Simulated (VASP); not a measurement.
# Be2ZnN2 (I4/mmm) in VASP: single point with PBE

Aim: the single point of Be2ZnN2 with PBE.

Program: VASP 6.6.1. These are calculated values, not measurements. Logs are shortened: lines on timing, memory, paths and dates and some standing lists are left out, and cuts for length are marked.

## 1. The structure

It takes space group I4/mmm (No. 139, tetragonal). Conventional cell: a = 3.013 Å, b = 3.013 Å, c = 9.473 Å, α = 90.00°, β = 90.00°, γ = 90.00°. Around Be (site symmetry 4mm) lie 5 N at 1.92 to 2.13 Å. Zn (site symmetry 4/mmm) is surrounded by 2 N at 1.34 Å. N (site symmetry 4mm) has 1 Zn at 1.34 Å as nearest neighbours.

The cell comes from a database or a generator and needn't be the stable form of this composition.

## 2. Single point, PBE

INCAR reads:

```
  PREC = Accurate
  ENCUT = 520
  EDIFF = 1E-7
  ISMEAR = 0
  SIGMA = 0.1
  LREAL = F
  LASPH = T
  NELM = 100
  ALGO = Fast
  ISIF = 2
  LWAVE = F
  LCHARG = T
  GGA = PE
  LELF = T
  LVHAR = T
  NBANDS = 21
```

KPOINTS reads:

```
regular mesh
0
Gamma
  8 8 8
```

POSCAR reads:

```
Be2ZnN2
1.0
   -1.5064461095      1.5064461095      4.7366700288
    1.5064461095     -1.5064461095      4.7366700288
    1.5064461095      1.5064461095     -4.7366700288
Be Zn N
2 1 2
Direct
    0.3443000000      0.3443000000      0.0000000000
    0.6557000000      0.6557000000      0.0000000000
    0.0000000000      0.0000000000      0.0000000000
    0.1411000000      0.1411000000      0.0000000000
    0.8589000000      0.8589000000      0.0000000000
```

Potentials or basis: VASP PAW PBE potentials, release 64 (Be, Zn, N).

Started as:

```console
cat potpaw_PBE.64/Be/POTCAR potpaw_PBE.64/Zn/POTCAR potpaw_PBE.64/N/POTCAR > POTCAR
mpirun -np 1 vasp_std > vasp.out
```

OUTCAR:

```text
PREC = Accurate
   ENCUT = 520
   EDIFF = 1E-7
   ISMEAR = 0
   LREAL = F
   LASPH = T
   NELM = 100
   ISIF = 2
   GGA = PE

 ion  position               nearest neighbor table
   1  0.344  0.344  0.000-   4 1.92   3 2.59   3 2.59   3 2.59   3 2.59
   2  0.656  0.656  0.000-   5 1.92   3 2.59   3 2.59   3 2.59   3 2.59
   3  0.000  0.000  0.000-   4 1.34   5 1.34   2 2.59   1 2.59   2 2.59   2 2.59   2 2.59   1 2.59
                             1 2.59   1 2.59
   4  0.141  0.141  0.000-   3 1.34   1 1.92
   5  0.859  0.859  0.000-   3 1.34   2 1.92

  LATTYP: Found a body centered tetragonal cell.
 ALAT       =     3.0128922190
 C/A-ratio  =     3.1442678227

  Lattice vectors:

 A1 = (  -1.5064461095,   1.5064461095,   4.7366700288)
 A2 = (   1.5064461095,  -1.5064461095,   4.7366700288)
 A3 = (   1.5064461095,   1.5064461095,  -4.7366700288)

Analysis of symmetry for initial positions (statically):
=====================================================================
 Subroutine PRICEL returns:
 Original cell was already a primitive cell.

 Routine SETGRP: Setting up the symmetry group for a
 body centered tetragonal supercell.

 Subroutine GETGRP returns: Found 16 space group operations
 (whereof 16 operations were pure point group operations)
 out of a pool of 16 trial point group operations.

The static configuration has the point symmetry D_4h.

Analysis of symmetry for dynamics (positions and initial velocities):
=====================================================================
 Subroutine PRICEL returns:
 Original cell was already a primitive cell.

 Routine SETGRP: Setting up the symmetry group for a
 body centered tetragonal supercell.

 Subroutine GETGRP returns: Found 16 space group operations
 (whereof 16 operations were pure point group operations)
 out of a pool of 16 trial point group operations.

The dynamic configuration has the point symmetry D_4h.

 Subroutine INISYM returns: Found 16 space group operations
 (whereof 16 operations are pure point group operations),
 and found     1 'primitive' translations

----------------------------------------------------------------------------------------

                                     Primitive cell

[... 94 lines left out ...]
   ENCUT  =  520.0 eV  38.22 Ry    6.18 a.u.   9.66  9.66  9.66*2*pi/ulx,y,z
   NELM   =    100;   NELMIN=  2; NELMDL= -5     # of ELM steps
   EDIFF  = 0.1E-06   stopping-criterion for ELM
   LREAL  =      F    real-space projection
   EDIFFG = 0.1E-05   stopping-criterion for IOM
   NSW    =      0    number of steps for IOM
   IBRION =     -1    ionic relax: 0-MD 1-quasi-New 2-CG
   NFREE  =      0    steps in history (QN), initial steepest desc. (CG)
   ISIF   =      2    stress and relaxation
   ISYM   =      2    0-nonsym 1-usesym 2-fastsym
   POTIM  = 0.5000    time-step for ionic-motion
   TEBEG  =    0.0;   TEEND  =   0.0 temperature during run
   PSTRESS=    0.0 pullay stress
   NELECT =      26.0000    total number of electrons
   NUPDOWN=      -1.0000    fix difference up-down
   EMIN   =  10.00;   EMAX   =-10.00  energy-range for DOS
   EFERMI =   0.00;   METHOD = LEGACY
   ISMEAR =     0;   SIGMA  =   0.10  broadening in eV -4-tet -1-fermi 0-gaus
   EFERMI_NEDOS =   21; number of points for ismear=-14 and -15
   IALGO  =     68    algorithm
   IMIX   =      4    mixing-type and parameters
     AMIX     =   0.40;   BMIX     =  1.00
     AMIX_MAG =   1.60;   BMIX_MAG =  1.00
  volume/ion in A,a.u.               =       8.60        58.03
  Fermi-wavevector in a.u.,A,eV,Ry     =   1.384371  2.616082 26.075337  1.916483
  Thomas-Fermi vector in A             =   2.508881
   LORBIT       =      0    0 simple, 1 ext, 2 COOP (PROOUT), +10 PAW based schemes
   GGA     = PE    functional components
   LHFCALC =     F    Hartree Fock is set to
   AEXX    =    0.0000 exact exchange contribution
   IVDW    =     0    specifies the selected vdW correction
   LEPSILON=     F    determine dielectric tensor
   LRPA    =     F    only Hartree local field effects (RPA)
 non-spin polarized calculation
 RMM-DIIS sequential band-by-band and
 Gauss-broadening in eV      SIGMA  =   0.10
  energy-cutoff  :      520.00
  volume of cell :       43.00
 maximum number of plane-waves:      1177
   NGX = 19   NGY = 19   NGZ = 19

 number of electron      26.0000003 magnetization

 Free energy of the ion-electron system (eV)
  ---------------------------------------------------
  ext. energy  EPLUGINS =         0.00000000
  ---------------------------------------------------
  free energy    TOTEN  =       -11.91277863 eV

  energy without entropy =      -11.90510213  energy(sigma->0) =      -11.90894038

 E-fermi :   6.0352     XC(G=0): -11.4358

 val. band max:        6.0177887910   @ k =   0.3750   0.2500   0.1250
 cond. band min:       6.0494299584   @ k =  -0.2500   0.5000   0.2500
 fundamental gap:      0.0316411674
 Fermi energy:         6.0351858245

 k-point     1 :       0.0000    0.0000    0.0000
  band No.  band energies     occupation
      1     -13.3390      2.00000
      2      -9.0709      2.00000
      3      -5.8349      2.00000
      4      -4.9932      2.00000
      5      -4.9932      2.00000
      6      -3.2407      2.00000
[... 565 lines left out ...]
     20      15.6578      0.00000
     21      15.6724      0.00000

 [... further k-points ...]

------------------------ aborting loop because EDIFF is reached ----------------------------------------

  FORCE on cell =-STRESS in cart. coord.  units (eV):
  Direction    XX          YY          ZZ          XY          YZ          ZX
  --------------------------------------------------------------------------------------
  -------------------------------------------------------------------------------------
  Total       -3.8069108     -3.8069108    102.3882185      0.0000000     -0.0000000     -0.0000000
  in kB     -141.8544481   -141.8544481   3815.2257964      0.0000000     -0.0000000     -0.0000000
  external PRESSURE =    1177.1723001 kB  Pullay stress =       0.0000000 kB

 VOLUME and BASIS-vectors are now :
 -----------------------------------------------------------------------------
  energy-cutoff  :      520.00
  volume of cell :       43.00
      direct lattice vectors                 reciprocal lattice vectors
    -1.506446109  1.506446109  4.736670029     0.000000000  0.331906994  0.105559390
     1.506446109 -1.506446109  4.736670029     0.331906994  0.000000000  0.105559390
     1.506446109  1.506446109 -4.736670029     0.331906994  0.331906994  0.000000000

 POSITION                                       TOTAL-FORCE (eV/Angst)
 -----------------------------------------------------------------------------------
      0.00000      0.00000      3.26167         0.000000      0.000000     -3.592817
      0.00000      0.00000      6.21167        -0.000000     -0.000000      3.592817
      0.00000      0.00000      0.00000        -0.000000     -0.000000      0.000000
      0.00000      0.00000      1.33669         0.000000      0.000000     39.771407
      0.00000      0.00000      8.13665        -0.000000     -0.000000    -39.771407
 -----------------------------------------------------------------------------------
    total drift:                                0.000000      0.000000     -0.000000

  FREE ENERGIE OF THE ION-ELECTRON SYSTEM (eV)
  ---------------------------------------------------
  free  energy   TOTEN  =       -11.9127786287 eV

  energy  without entropy=      -11.9051021325  energy(sigma->0) =      -11.90894038
```

OSZICAR:

```text
N       E                     dE             d eps       ncg     rms          rms(c)
DAV:   1     0.183822781161E+03    0.18382E+03   -0.13156E+04  2502   0.154E+03
DAV:   2     0.209354664363E+01   -0.18173E+03   -0.16947E+03  2599   0.355E+02
DAV:   3    -0.179675864688E+02   -0.20061E+02   -0.19789E+02  2984   0.115E+02
DAV:   4    -0.184203066449E+02   -0.45272E+00   -0.45177E+00  3038   0.180E+01
DAV:   5    -0.184228639611E+02   -0.25573E-02   -0.25570E-02  2897   0.140E+00    0.481E+01
RMM:   6    -0.122140991085E+02    0.62088E+01   -0.12941E+01  3026   0.267E+01    0.265E+01
RMM:   7    -0.119982995502E+02    0.21580E+00   -0.19653E+00  3240   0.138E+01    0.967E+00
RMM:   8    -0.119339831785E+02    0.64316E-01   -0.54776E-01  3390   0.632E+00    0.388E+00
RMM:   9    -0.119129631486E+02    0.21020E-01   -0.13305E-01  3461   0.367E+00    0.551E-01
RMM:  10    -0.119127548331E+02    0.20832E-03   -0.17751E-02  3274   0.853E-01    0.251E-01
RMM:  11    -0.119128483110E+02   -0.93478E-04   -0.18383E-03  3488   0.280E-01    0.927E-02
RMM:  12    -0.119127915033E+02    0.56808E-04   -0.46171E-04  3329   0.151E-01    0.862E-02
RMM:  13    -0.119127801688E+02    0.11334E-04   -0.10072E-04  3504   0.925E-02    0.167E-02
RMM:  14    -0.119127785398E+02    0.16290E-05   -0.20770E-05  3476   0.288E-02    0.115E-02
RMM:  15    -0.119127786550E+02   -0.11516E-06   -0.26457E-06  3354   0.136E-02    0.181E-03
RMM:  16    -0.119127786287E+02    0.26274E-07   -0.57564E-07  2991   0.491E-03
   1 F= -.11912779E+02 E0= -.11908940E+02  d E =-.767650E-02
```

Run time: 59 s. Hardware: 1 thread of Intel Xeon 6975P-C (Granite Rapids), shared host; peak memory 0.26 GiB.

Results:

```yaml
Free_energy: -11.9128 eV
Pressure: 117.7 GPa
Largest_force: 39.771 eV/Å
Band_gap_on_the_k_mesh: none (metal or under the smearing width)
```

Forces in eV/Å, atoms in the order of the input:
```
Be    0.000   0.000  -3.593
Be    0.000   0.000   3.593
Zn    0.000   0.000   0.000
N     0.000   0.000  39.771
N     0.000   0.000 -39.771
```

Levels at points of the mesh, in eV from the Fermi level:
```tsv
k point	band 9	band 10	band 11	band 12	band 13	band 14	band 15	band 16	band 17	band 18
(0.00, 0.00, 0.00)	-3.17	-3.17	-2.02	-1.52	-1.52	2.19	3.58	8.77	9.00	9.15
(0.50, 0.00, 0.00)	-5.10	-3.88	-2.70	-2.69	0.03	1.21	4.99	5.47	6.55	7.15
(0.50, 0.50, 0.00)	-6.37	-4.37	-3.39	-2.94	-2.17	-0.25	3.66	3.90	5.66	8.53
(0.50, 0.50, 0.50)	-4.99	-4.16	-4.16	-0.07	-0.07	3.40	3.65	6.79	7.51	9.75
```

Caveat: the k mesh is coarse (spacing up to 0.37 Å⁻¹), so the values aren't converged; the pressure on the cell as given is tens of GPa; forces of over 1 eV/Å show positions far from the minimum, so gaps and moduli don't describe the material at rest.
